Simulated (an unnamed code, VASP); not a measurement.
# P2WSeS (blue phosphorene under 2H-WSSe, AC): VASP beside the unnamed code

One calculation is typed for both programs; each brings its own data sets. How far apart do they land? Of the first pair: The structure shown is the start of the unnamed-code relaxation below; VASP solves that cell, so the two are compared at the walk's first step.

Calculated with the unnamed code; plane waves, with VASP 6.6.1 beside it; PBEsol with D3(BJ).

## (1) Set-up

The cell holds 5 atoms: 2 P, 1 Se, 1 W and 1 S. Its edges and angles: a = 3.265 Å, b = 3.265 Å, c = 46.995 Å, α = 90.0°, β = 90.0°, γ = 120.0°. Vacuum lies along c.

## (2) the unnamed code: relaxation, PBEsol with D3(BJ)

The unnamed code runs on its default PAW (the set named soft_2) files.

The two programs are compared at the cell with which this relaxation starts, whose forces are those of its first step.

input.yaml reads:

```yaml
crystal:
  lattice:
    - [3.265, 0.0, 0.0]
    - [-1.6325, 2.8275729434, 0.0]
    - [0.0, 0.0, 46.9948128072]
  atoms:
    - { symbol: P, position: [0.6666666667, 0.3333333333, 0.4149394121] }
    - { symbol: P, position: [0.3333333333, 0.6666666667, 0.4413253029] }
    - { symbol: Se, position: [0.0, 0.0, 0.5083539772] }
    - { symbol: W, position: [0.6666666667, 0.3333333333, 0.5490120801] }
    - { symbol: S, position: [0.0, 0.0, 0.5850605879] }
  periodic: [true, true, false]
kpoints:
  mp_grid: { grid: [12, 12, 1] }
hamiltonian:
  xc: pbesol
  dispersion: d3bj
scf:
  occupations: { method: fermi_dirac, width: 0.05 }
  convergence: { dr2_threshold: 1.0e-09 }
relax:
  f_tol: 0.004
  max_steps: 90
  cell: {}
output:
  write_potential: true
  write_density: true
  volumetric_format: npy
```

On the command line:

```
$ dft run input.yaml --threads 4 --pin off --max-ram 12288MiB --backend cpu --events-out ev --progress --plain --runs-dir out
```

Numbers of over 12 decimals in the logs are rounded to 6 here.

The program printed:

```text
Warning: relax.cell: scf.convergence.dr2_threshold = 1e-9 eV is looser than the 1.54409969681e-10 eV advised for a relaxation that steers and ends on the stress (1e-10 eV for each atom of the cell: 5, times the square of relax.cell.stress_2d_tol = 0.05 N/m over 18.0 Å (the atoms' height at the walk's start and 5 Å past either face), 2.779e-2 GPa, over a crystal's default 0.05). What an SCF threshold leaves in a stress goes as its square root, and in the free energy as the threshold itself, and one threshold admits the most on a small cell: [figures from the program's tests cut] Set scf.convergence.dr2_threshold to 1.54409969681e-10 eV or tighter. [rest of the remark cut]
Engine: dft, aarch64-unknown-linux-gnu
Pseudopotentials: kind: paw
Pseudopotential: P, paw, valence charge 5, recommended cutoff 420 eV (normal), P.paw
Pseudopotential: Se, paw, valence charge 16, recommended cutoff 420 eV (normal), Se.paw
Pseudopotential: W, paw, valence charge 14, recommended cutoff 420 eV (normal), W.paw
Pseudopotential: S, paw, valence charge 6, recommended cutoff 420 eV (normal), S.paw
Functional definition: PBEsol
  exchange = pbesol_x
  correlation = pbesol_c
Crystal: 5 atoms, lattice volume = 433.857 Å³
Basis set: ecut = 420 eV, 8665 PW (Γ), exchange–correlation on 48×48×640 points (8 copies of the dense FFT grid, shifted against one another)
Bands: 28, of which v1, the nominal top of the filled ones, is band 23 counted from 1 (22 counted from 0)
Symmetry: 6 space group operations
Space group: P3m1 (ITA 156), of the structure as read, at distance tolerance 7.6e-5 Å
k-points: 19 of 144 (time reversal used)
Non-local potential: P, projectors of the file, l = 0: 2, l = 1: 2, l = 2: 2
Non-local potential: Se, projectors of the file, l = 0: 2, l = 1: 2, l = 2: 3, l = 3: 1
Non-local potential: W, projectors of the file, l = 0: 3, l = 1: 2, l = 2: 2, l = 3: 1
Non-local potential: S, projectors of the file, l = 0: 2, l = 1: 2, l = 2: 2
PAW form: soft (Blöchl's): semilocal exchange-correlation on the pseudo side does not see the compensation charge
PAW frozen core: P, regenerated for the run's functional, and the local potential with it (the file was generated under x = pbe(κ = 0.804, μ = 0.219515), c = pbe(β = 0.066725))
PAW frozen core: Se, regenerated for the run's functional, and the local potential with it (the file was generated under x = pbe(κ = 0.804, μ = 0.219515), c = pbe(β = 0.066725))
PAW frozen core: W, regenerated for the run's functional, and the local potential with it (the file was generated under x = pbe(κ = 0.804, μ = 0.219515), c = pbe(β = 0.066725))
PAW frozen core: S, regenerated for the run's functional, and the local potential with it (the file was generated under x = pbe(κ = 0.804, μ = 0.219515), c = pbe(β = 0.066725))
PAW one-centre angular grid: P, 110 points (default); XC on 64 Gauss nodes
PAW one-centre angular grid: Se, 590 points (default); XC on 64 Gauss nodes
PAW one-centre angular grid: W, 590 points (default); XC on 64 Gauss nodes
PAW one-centre angular grid: S, 110 points (default); XC on 64 Gauss nodes
Initial density: superposition of atomic densities (neutral atoms: chi_scale 0, normalization atom), corrected by the library's trained network
Initial wavefunctions: pseudopotential atomic-orbital guess
Functional: x = pbesol(κ = 0.804, μ = 0.123457), c = pbesol(β = 0.046)
SCF iter   1: F=—  HF=-18048.495638 eV  |F-HF|=—  |Δ(HF+E_count)|=         —  Δρ=2.89e-3  dr2=1.05e-1  ethr=1.77e-3  ⟨swp⟩=14.3  Hψ=3909  notcnv=0
preconditioner: auto → Resta (q_TF=auto, 1.877 Å⁻¹)  ε∞=2.5  [insulator: Δε(μ)=1.067 eV  Ē_g=7.825 eV  σ=0.050 eV  W_gap=1.00  n_scr=28 (ndim 8)  ℏωp=9.4 eV  f_vac=0.746  D(μ)=0.00/eV (n_scr^D=0)  ε∞_Penn≈2.5  vacuum switching on, ρ_ref=4.4e-3 e/Å³]
SCF iter   2: F=—  HF=-18048.493691 eV  |F-HF|=—  |Δ(HF+E_count)|=   1.95e-3  Δρ=2.50e-3  dr2=9.11e-2  ethr=2.28e-4  ⟨swp⟩=4.3  Hψ=1334  notcnv=0  defer=1
SCF iter   3: F=—  HF=-18048.484129 eV  |F-HF|=—  |Δ(HF+E_count)|=   9.56e-3  Δρ=1.12e-3  dr2=9.30e-3  ethr=1.98e-4  ⟨swp⟩=2.9  Hψ=822  notcnv=0  defer=1
SCF iter   4: F=—  HF=-18048.484461 eV  |F-HF|=—  |Δ(HF+E_count)|=   3.32e-4  Δρ=4.69e-4  dr2=4.43e-3  ethr=2.02e-5  ⟨swp⟩=3.5  Hψ=1115  notcnv=0  defer=1
[...]
SCF iter   2: F=—  HF=-18049.238130 eV  |F-HF|=—  |Δ(HF+E_count)|=   5.79e-6  Δρ=4.40e-5  dr2=1.97e-5  ethr=5.38e-8  ⟨swp⟩=2.5  Hψ=698  notcnv=0
SCF iter   3: F=—  HF=-18049.238130 eV  |F-HF|=—  |Δ(HF+E_count)|=   1.02e-8  Δρ=3.49e-5  dr2=2.09e-5  ethr=4.28e-8  ⟨swp⟩=2.8  Hψ=747  notcnv=0
SCF iter   4: F=—  HF=-18049.238133 eV  |F-HF|=—  |Δ(HF+E_count)|=   3.37e-6  Δρ=9.23e-6  dr2=2.39e-6  ethr=4.28e-8  ⟨swp⟩=2.5  Hψ=658  notcnv=0
SCF iter   5: F=—  HF=-18049.238064 eV  |F-HF|=—  |Δ(HF+E_count)|=   6.86e-5  Δρ=4.79e-6  dr2=7.51e-8  ethr=5.19e-9  ⟨swp⟩=3.3  Hψ=917  notcnv=0
SCF iter   6: F=—  HF=-18049.238064 eV  |F-HF|=—  |Δ(HF+E_count)|=   5.19e-8  Δρ=5.69e-6  dr2=1.34e-7  ethr=1.63e-10  ⟨swp⟩=3.2  Hψ=1251  notcnv=0
SCF iter   7: F=-18049.238064 eV  HF=-18049.238064 eV  |F-HF|=7.53e-10  |Δ(HF+E_count)|=   5.08e-8  Δρ=3.87e-7  dr2=9.11e-10  ethr=2.17e-12  ⟨swp⟩=13.2  Hψ=5663  notcnv=0
SCF 7 converged in 7 iterations: F = -18049.238064 eV  dr2 = 9.11e-10
relax step   7: F+E_penalty+E_count = -18049.23806441 eV  Δ(F+E_penalty+E_count) = -7.245e-6 eV  max|allowed force component| = 1.008e-3 eV/Å  Δτ_max = 0.0028 Å  P = +0.001 N/m  Ω = 415.805 Å³  energy of the carried Pulay correction = +6.762e-4 eV  fix = [c, alpha, beta]  reactions: c +0.000 N/m  (7 SCF iters, accepted)
Initial wavefunctions: pseudopotential atomic-orbital guess (no wavefunctions were taken with the density)
iter 1 solved again at ethr=1.09e-7 eV; its pass at ethr=3.10e-3 eV (dr2=5.02e-5 eV) is discarded
SCF iter   1: F=—  HF=-18049.237475 eV  |F-HF|=—  |Δ(HF+E_count)|=         —  Δρ=2.55e-5  dr2=3.53e-7  ethr=1.09e-7  ⟨swp⟩=7.2  Hψ=7231  notcnv=0
SCF iter   2: F=—  HF=-18049.237417 eV  |F-HF|=—  |Δ(HF+E_count)|=   5.85e-5  Δρ=1.29e-5  dr2=9.69e-8  ethr=7.68e-10  ⟨swp⟩=3.7  Hψ=1320  notcnv=0
SCF iter   3: F=—  HF=-18049.237417 eV  |F-HF|=—  |Δ(HF+E_count)|=   1.10e-7  Δρ=2.96e-6  dr2=4.65e-8  ethr=2.11e-10  ⟨swp⟩=2.8  Hψ=1091  notcnv=0
SCF iter   4: F=—  HF=-18049.237417 eV  |F-HF|=—  |Δ(HF+E_count)|=  4.87e-10  Δρ=1.35e-6  dr2=2.45e-8  ethr=1.01e-10  ⟨swp⟩=3.3  Hψ=1064  notcnv=0
SCF iter   5: F=—  HF=-18049.237417 eV  |F-HF|=—  |Δ(HF+E_count)|=   1.26e-9  Δρ=5.90e-7  dr2=2.79e-9  ethr=5.32e-11  ⟨swp⟩=2.2  Hψ=675  notcnv=0
SCF iter   6: F=-18049.237417 eV  HF=-18049.237417 eV  |F-HF|=3.64e-12  |Δ(HF+E_count)|=  3.27e-11  Δρ=2.50e-7  dr2=9.46e-11  ethr=2.17e-12  ⟨swp⟩=15.7  Hψ=4723  notcnv=0
SCF 8 converged in 6 iterations: F = -18049.237417 eV  dr2 = 9.46e-11
relax step   8: F+E_penalty+E_count = -18049.23741694 eV  Δ(F+E_penalty+E_count) = +6.475e-4 eV  max|allowed force component| = 9.656e-4 eV/Å  Δτ_max = 0.0000 Å  P = -0.004 N/m  Ω = 415.805 Å³  fix = [c, alpha, beta]  reactions: c -0.000 N/m  stress off target by 3.61e-3 N/m on what of the cell is left free  SCF on the basis re-selected at this cell (its energy is not comparable with the rows above)  (6 SCF iters)
basis re-selected at this cell: Δ(F+E_penalty+E_count) = +6.475e-4 eV, ΔP = -0.004 N/m vs the last step (what re-selecting the basis moved, of the pressure what is left beyond the Pulay correction that the steps carried, after the strain that the cell walked since its last selection, with what the two solves' SCF thresholds leave and, on support functions, any second-order correction that the steps lacked; it is no m [...]
WARN: The output density's exchange-correlation potential varies sharply where the density is thin. Do not read a vacuum level from v_tot or v_xc, or from such a field of the output density. On a cell that repeats whose density bears no net charge and no dipole along the vacuum's axis use v_es (v_loc + v_h of the components); under efield.dipole_correction with no amplitude use v_es + v_field, which holds any externa [...]
SCF converged after 6 iterations
Free energy (F): -18049.237417 eV
Harris-Foulkes:  -18049.237417 eV  (|F-HF|=3.64e-12)
Internal energy: -18049.237404 eV  (E = F + TS)
E sigma→0 (E₀):  -18049.237411 eV
Entropy (-TS):   -0.000013 eV (-0.003 meV/atom)
Fermi energy:    -5.042274 eV
--- Per-component energies (eV) ---
  E_band       = -1265.651688
  E_kinetic    = 820.249777
  E_local      = -201138.215355  (includes V_loc(G=0)·N_el)
  E_nonlocal   = -491.818626
  E_hartree    = 100010.818446
  E_xc         = -588.133365
  E_vxc        = -547.343042  (∫ρ·V_xc dr)
  E_paw        = -11996.642012  (= ΣΔE_a)
  E_vpaw       = 69.839228  (= ΣTr[D̂ρ^β])
  E_aug_tail   = -0.000655  (compensation charges beyond the density's cutoff)
  E_ewald      = 95334.586069
  E_disp       = -1.466067  (pairwise vdW)
  E_core_change = 1.384384  (= ΣΔE_core)
  E_smearing   = -0.000013  (= −TS)
  E_closure    = 0.000000  (closes the sum)
  Σ components = -18049.237417   (vs F -18049.237417, Δ=0.00e0)
--- Forces (eV/Å), atoms counted from 1 ---
  atom   1  P      0.00000000    -0.00000000     0.00069758
  atom   2  P      0.00000000     0.00000000    -0.00087652
  atom   3  Se     0.00000000     0.00000000    -0.00050412
  atom   4  W      0.00000000    -0.00000000     0.00096520
  atom   5  S      0.00000000     0.00000000    -0.00028404
  max |Σ_I F_I| component: 1.90e-6 eV/Å
--- 2D stress c σ (N/m, compression-positive) ---
       -0.003608       0.000000      -0.000000
        0.000000      -0.003608      -0.000000
       -0.000000      -0.000000      -0.000000
  P = ½ c Tr σ = -0.0036 N/m
--- Band table (eV; the first three rows and the last of 19) ---
  k-point 0: bands = [... 19 lower, -6.4625, -6.3533, -6.3533, -5.4541, -2.4839, -2.4839, -2.3780, -2.3780, ... 1 higher]
  k-point 1: bands = [... 19 lower, -6.9129, -6.6339, -6.2674, -5.5211, -2.7141, -2.6041, -2.5385, -2.4059, ... 1 higher]
  k-point 2: bands = [... 19 lower, -7.2519, -7.1755, -6.2307, -5.8147, -3.3916, -3.1229, -2.6739, -2.6369, ... 1 higher]
  k-point 18: bands = [... 19 lower, -8.3735, -8.2732, -7.9928, -5.5121, -4.5620, -3.6610, -2.5548, -1.5774, ... 1 higher]
  the weakly bound empty levels are not read free of the cell's end (no_gap_told)
--- Relaxed structure (7 steps of the walk, 7 accepted, 1 SCFs on fresh bases) ---
  F+E_penalty+E_count = -18049.23741694 eV   max|allowed force component| = 9.656e-4 eV/Å   (the final SCF, on the basis selected at the relaxed cell)
  cell:  # Å, volume = 415.8051 Å³
    - [3.196352, 0, 0]
    - [-1.598176, 2.768122, 0]
    - [0, 0, 46.9948128072]
  atoms:
    - { symbol: P, position: [0.666667, 0.333333, 0.418898] }
    - { symbol: P, position: [0.333333, 0.666667, 0.445518] }
    - { symbol: Se, position: [-2.08290421611914e-17, -1.3987054890289746e-17, 0.509681] }
    - { symbol: W, position: [0.666667, 0.333333, 0.545964] }
    - { symbol: S, position: [-3.752813092281996e-17, -1.87582231078979e-17, 0.578630] }
```

Run time: 53 s. Hardware: 4 threads of Arm Neoverse V2, shared host; peak memory 0.83 GiB.

In the SCF lines HF is the Harris–Foulkes energy and dr2 the Hartree energy of the density residual, in eV; the loop may stop once dr2 is under the threshold and the program's other checks hold. Hψ counts applications of the Hamiltonian.

[end of part 1 of 2]

[Lines on the potential files, build, host, timing and source positions are cut from VASP's logs without a mark.]

[Logs are printed without paths, hosts, clocks, repeated set-up lines and the standing remarks that a program may print on its own settings, such as how far it seeks lower states.]

[Hosts, paths, dates, database ids (printed as entryN), source tags and the programs' standing remarks are cut or masked in the printed files.]

[VASP runs that did not converge can be left out without a line of their own.]
